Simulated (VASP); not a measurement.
A convergence study with VASP on MgF2 (space group no. 136 when undisturbed): a few settings are varied, all else stays as given below, so the limit is that of these other settings. One atom is moved off its site, so that forces are finite.

```
CELL_PARAMETERS angstrom
      4.59690     0.00000     0.00000
      0.00000     4.59690     0.00000
      0.00000     0.00000     3.03475
ATOMIC_POSITIONS crystal
  Mg 0.00000 0.00000 0.01648
  Mg 0.50000 0.50000 0.50000
  F  0.30300 0.30300 0.00000
  F  0.80300 0.19700 0.50000
  F  0.19700 0.80300 0.50000
  F  0.69700 0.69700 0.00000
```

Method: PBE GGA, VASP's PBE PAW potentials (set 64) (plane waves; VASP). The last row used: 400 eV cut-off, 6×6×8 Γ-centred mesh, Fermi-Dirac smearing of 0.020 eV, potentials Mg F.

E is the energy extrapolated to zero smearing, not the free energy, which falls as the smearing widens. Gaps are read on the run's mesh, which can miss a band edge.

| setting | E (eV/atom) | pressure (GPa) | gap on the mesh (eV) | irreducible k-points |
|---|---|---|---|---|
| SIGMA = 1.0 | -5.2389 | -4.23 | 7.261 | 65 |
| SIGMA = 0.5 | -5.2604 | -4.92 | 7.251 | 65 |
| SIGMA = 0.2 | -5.2606 | -4.93 | 7.250 | 65 |
| SIGMA = 0.1 | -5.2606 | -4.93 | 7.250 | 65 |
| SIGMA = 0.02 | -5.2606 | -4.93 | 7.250 | 65 |

Left out are rungs that failed or repeat a setting and relaxations that didn't move; long series are thinned to 24 rows.

The structure is a typed MgF2 crystal (space group no. 136). The cell was not relaxed at this level, it is distorted from the ideal structure.
